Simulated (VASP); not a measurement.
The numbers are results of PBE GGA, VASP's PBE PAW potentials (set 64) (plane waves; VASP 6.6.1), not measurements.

A VASP calculation is set up with these files.

### KPOINTS
```
Automatic mesh
0
Gamma
  5 5 5
```

File POSCAR:
```
PbF2
1.0
  0.0000000000   2.9700000000   2.9700000000
  2.9700000000   0.0000000000   2.9700000000
  2.9700000000   2.9700000000   0.0000000000
Pb F
1 2
Cartesian
  0.1200000000   0.0499999999   0.0000000000
  1.4850000000   1.4850000000   1.4850000000
  4.4550000000   4.4550000000   4.4550000000
```

INCAR:
```
SYSTEM = PbF2
PREC = Accurate; ENCUT = 520; LREAL = .FALSE.
LASPH = .TRUE.
EDIFF = 1E-6; NELM = 100; ALGO = Normal
LMAXMIX = 4
ISMEAR = 0; SIGMA = 0.05
GGA = PE
IBRION = 2; NSW = 40; ISIF = 2
EDIFFG = -0.01
LWAVE = .FALSE.; LCHARG = .FALSE.
```

POTCAR, in this order: Pb_d F (PBE.64 set). Program: vasp_std.

Output of the run:

OSZICAR:
```
       N       E                     dE             d eps       ncg     rms          rms(c)
DAV:   1     0.305877801346E+03    0.30588E+03   -0.15121E+04  1414   0.180E+03
DAV:   2     0.112660180434E+02   -0.29461E+03   -0.28400E+03  1624   0.459E+02
DAV:   3    -0.154695076414E+02   -0.26736E+02   -0.26440E+02  1658   0.154E+02
DAV:   4    -0.162414234466E+02   -0.77192E+00   -0.77086E+00  1528   0.267E+01
DAV:   5    -0.162666126800E+02   -0.25189E-01   -0.25188E-01  1574   0.490E+00    0.800E+00
DAV:   6    -0.143348225928E+02    0.19318E+01   -0.10258E+01  1778   0.272E+01    0.268E+00
DAV:   7    -0.143301071769E+02    0.47154E-02   -0.44123E-01  1410   0.465E+00    0.155E+00
DAV:   8    -0.143267856092E+02    0.33216E-02   -0.98736E-02  1408   0.397E+00    0.485E-01
DAV:   9    -0.143243570312E+02    0.24286E-02   -0.18406E-02  1594   0.109E+00    0.100E-01
DAV:  10    -0.143255027617E+02   -0.11457E-02   -0.13403E-03  1404   0.351E-01    0.238E-02
DAV:  11    -0.143255079714E+02   -0.52096E-05   -0.81335E-05  1472   0.810E-02    0.904E-03
DAV:  12    -0.143255175059E+02   -0.95345E-05   -0.21862E-05  1408   0.427E-02    0.579E-03
DAV:  13    -0.143255170911E+02    0.41480E-06   -0.25104E-06  1210   0.189E-02
   1 F= -.14325517E+02 E0= -.14325517E+02  d E =-.143255E+02
       N       E                     dE             d eps       ncg     rms          rms(c)
DAV:   1    -0.143263061142E+02   -0.78861E-03   -0.12515E+00  1478   0.897E+00    0.105E-01
DAV:   2    -0.143288188307E+02   -0.25127E-02   -0.26121E-02  1748   0.179E+00    0.481E-02
DAV:   3    -0.143288072767E+02    0.11554E-04   -0.19296E-04  1850   0.151E-01    0.324E-02
DAV:   4    -0.143287930067E+02    0.14270E-04   -0.83928E-05  1790   0.143E-01    0.514E-03
DAV:   5    -0.143287943986E+02   -0.13919E-05   -0.14592E-05  1440   0.335E-02    0.488E-03
DAV:   6    -0.143287942082E+02    0.19040E-06   -0.48802E-07   744   0.111E-02
   2 F= -.14328794E+02 E0= -.14328794E+02  d E =-.327712E-02
       N       E                     dE             d eps       ncg     rms          rms(c)
DAV:   1    -0.143085460506E+02    0.20248E-01   -0.10163E+01  1476   0.259E+01    0.329E-01
DAV:   2    -0.143357119692E+02   -0.27166E-01   -0.28178E-01  1748   0.543E+00    0.152E-01
DAV:   3    -0.143355889502E+02    0.12302E-03   -0.19690E-03  1762   0.480E-01    0.103E-01
DAV:   4    -0.143354408712E+02    0.14808E-03   -0.83185E-04  1782   0.458E-01    0.178E-02
DAV:   5    -0.143354564296E+02   -0.15558E-04   -0.12065E-04  1434   0.945E-02    0.138E-02
DAV:   6    -0.143354557788E+02    0.65076E-06   -0.70044E-06  1510   0.393E-02
   3 F= -.14335456E+02 E0= -.14335456E+02  d E =-.993869E-02
       N       E                     dE             d eps       ncg     rms          rms(c)
DAV:   1    -0.142124478661E+02    0.12301E+00   -0.41034E+01  1476   0.539E+01    0.676E-01
DAV:   2    -0.143384036228E+02   -0.12596E+00   -0.12928E+00  1714   0.106E+01    0.311E-01
DAV:   3    -0.143388170970E+02   -0.41347E-03   -0.17170E-02  1680   0.113E+00    0.208E-01
DAV:   4    -0.143383043776E+02    0.51272E-03   -0.25957E-03  1810   0.718E-01    0.677E-02
DAV:   5    -0.143383665900E+02   -0.62212E-04   -0.57916E-04  1640   0.264E-01    0.269E-02
DAV:   6    -0.143383678362E+02   -0.12462E-05   -0.56804E-05  1478   0.902E-02    0.100E-02
DAV:   7    -0.143383693515E+02   -0.15154E-05   -0.51642E-06  1462   0.244E-02    0.278E-03
DAV:   8    -0.143383694763E+02   -0.12471E-06   -0.43639E-07  1056   0.806E-03
   4 F= -.14338369E+02 E0= -.14338369E+02  d E =-.128524E-01
       N       E                     dE             d eps       ncg     rms          rms(c)
DAV:   1    -0.143322667385E+02    0.61026E-02   -0.29534E+00  1476   0.138E+01    0.170E-01
DAV:   2    -0.143389382733E+02   -0.66715E-02   -0.69370E-02  1754   0.289E+00    0.783E-02
DAV:   3    -0.143388927067E+02    0.45567E-04   -0.46448E-04  1926   0.245E-01    0.528E-02
DAV:   4    -0.143388490252E+02    0.43681E-04   -0.24496E-04  1784   0.252E-01    0.861E-03
DAV:   5    -0.143388525208E+02   -0.34955E-05   -0.33869E-05  1440   0.530E-02    0.702E-03
DAV:   6    -0.143388523218E+02    0.19899E-06   -0.10960E-06   922   0.163E-02
   5 F= -.14338852E+02 E0= -.14338852E+02  d E =-.133352E-01
       N       E                     dE             d eps       ncg     rms          rms(c)
DAV:   1    -0.143387903666E+02    0.62154E-04   -0.32115E-02  1476   0.143E+00    0.155E-02
DAV:   2    -0.143388444384E+02   -0.54072E-04   -0.55439E-04  1654   0.244E-01    0.633E-03
DAV:   3    -0.143388448247E+02   -0.38625E-06   -0.87480E-06  1676   0.278E-02
   6 F= -.14338845E+02 E0= -.14338845E+02  d E =-.133277E-01
       N       E                     dE             d eps       ncg     rms          rms(c)
DAV:   1    -0.143384814376E+02    0.36300E-03   -0.33258E-01  1404   0.491E+00    0.561E-02
DAV:   2    -0.143391273976E+02   -0.64596E-03   -0.66685E-03  1450   0.753E-01    0.279E-02
DAV:   3    -0.143391194889E+02    0.79087E-05   -0.88668E-05  1664   0.105E-01    0.203E-02
DAV:   4    -0.143391069337E+02    0.12555E-04   -0.35570E-05  1496   0.724E-02    0.238E-03
DAV:   5    -0.143391079479E+02   -0.10142E-05   -0.98406E-06  1418   0.242E-02    0.261E-03
DAV:   6    -0.143391079275E+02    0.20394E-07   -0.11066E-07   714   0.392E-03
   7 F= -.14339108E+02 E0= -.14339108E+02  d E =-.263103E-03
       N       E                     dE             d eps       ncg     rms          rms(c)
DAV:   1    -0.143386220804E+02    0.48587E-03   -0.29915E-01  1404   0.465E+00    0.529E-02
DAV:   2    -0.143392045425E+02   -0.58246E-03   -0.60111E-03  1450   0.715E-01    0.267E-02
DAV:   3    -0.143391973936E+02    0.71489E-05   -0.79648E-05  1676   0.990E-02    0.194E-02
DAV:   4    -0.143391859940E+02    0.11400E-04   -0.32571E-05  1486   0.695E-02    0.227E-03
DAV:   5    -0.143391869026E+02   -0.90854E-06   -0.89957E-06  1402   0.232E-02
   8 F= -.14339187E+02 E0= -.14339187E+02  d E =-.342078E-03
```

OUTCAR:
```
------------------------ aborting loop because EDIFF is reached ----------------------------------------
  FORCE on cell =-STRESS in cart. coord.  units (eV):
  Direction    XX          YY          ZZ          XY          YZ          ZX
  --------------------------------------------------------------------------------------
  Total        0.6450875      0.6449389      0.6450765     -0.0031875      0.0000000      0.0000000
  in kB       19.7255836     19.7210407     19.7252471     -0.0974680      0.0000000      0.0000000
  external PRESSURE =      19.7239572 kB  Pullay stress =       0.0000000 kB
  volume of cell :       52.40
      direct lattice vectors                 reciprocal lattice vectors
     0.000000000  2.970000000  2.970000000    -0.168350168  0.168350168  0.168350168
     2.970000000  0.000000000  2.970000000     0.168350168 -0.168350168  0.168350168
     2.970000000  2.970000000  0.000000000     0.168350168  0.168350168 -0.168350168
 POSITION                                       TOTAL-FORCE (eV/Angst)
 -----------------------------------------------------------------------------------
      0.03725      2.98487      2.97000         0.006666      0.003826      0.000000
      1.52638      1.50256      1.48538        -0.003333     -0.001913     -0.001942
      4.49638      4.47256      4.45462        -0.003333     -0.001913      0.001942
 -----------------------------------------------------------------------------------
    total drift:                                0.000459      0.001365     -0.000003
  FREE ENERGIE OF THE ION-ELECTRON SYSTEM (eV)
  ---------------------------------------------------
  free  energy   TOTEN  =       -14.3391869026 eV

  energy  without entropy=      -14.3391869026  energy(sigma->0) =      -14.33918690

 reached required accuracy - stopping structural energy minimisation
```
(Selected blocks of OUTCAR.)

File CONTCAR:
```
PbF2
   1.00000000000000
     0.0000000000000000    2.9700000000000002    2.9700000000000002
     2.9700000000000002    0.0000000000000000    2.9700000000000002
     2.9700000000000002    2.9700000000000002    0.0000000000000000
  Pb              F
     1     2
Direct
     0.9962332517326969    0.0037667482673031    0.0087742100299099
     0.2460550263479882    0.2540727898806870    0.2598587511707058
     0.7459272101193131    0.7539449736520116    0.7599865673993810
```

OUTCAR:
```
 val. band max:        1.7695030443   @ k =  -0.4000   0.2000   0.0000

 cond. band min:       6.2999572280   @ k =   0.0000   0.4000   0.4000


 Fermi energy:         2.0631762394

 k-point     1 :       0.0000    0.0000    0.0000
  band No.  band energies     occupation
      1     -19.2350      2.00000
      2     -18.6253      2.00000
      3     -12.6194      2.00000
      4     -12.6194      2.00000
      5     -12.6193      2.00000
      6     -12.5654      2.00000
      7     -12.5654      2.00000
      8      -2.8357      2.00000
      9      -0.6222      2.00000
     10      -0.6222      2.00000
     11      -0.6221      2.00000
     12      -0.1279      2.00000
     13      -0.1273      2.00000
     14      -0.1267      2.00000
     15       8.5780      0.00000
     16       8.5792      0.00000
     17       8.5803      0.00000
     18      12.4360      0.00000

 k-point     2 :       0.2000    0.0000    0.0000
  band No.  band energies     occupation
      1     -19.1629      2.00000
      2     -18.6905      2.00000
      3     -12.6071      2.00000
      4     -12.6071      2.00000
      5     -12.5632      2.00000
      6     -12.5631      2.00000
      7     -12.5465      2.00000
      8      -3.3782      2.00000
      9      -0.8557      2.00000
     10      -0.6934      2.00000
     11      -0.6927      2.00000
     12      -0.1856      2.00000
     13      -0.1854      2.00000
     14       0.6948      2.00000
     15       7.5834      0.00000
     16       8.8761      0.00000
     17       8.8781      0.00000
     18      14.2046      0.00000

 k-point     3 :       0.0000    0.0000    0.2000
  band No.  band energies     occupation
      1     -19.1630      2.00000
      2     -18.6905      2.00000
      3     -12.6071      2.00000
      4     -12.6070      2.00000
      5     -12.5632      2.00000
      6     -12.5632      2.00000
      7     -12.5466      2.00000
      8      -3.3775      2.00000
      9      -0.8556      2.00000
...
```

Unless said otherwise, spin-orbit coupling is left out, though it shifts the bands of the heavy elements here.

The compound is PbF2 in the fluorite structure, the β form. In the starting cell atoms are displaced from their ideal sites. This run relaxes the ions in a fixed cell. Symmetry was kept, so distortions that lower it aren't found.
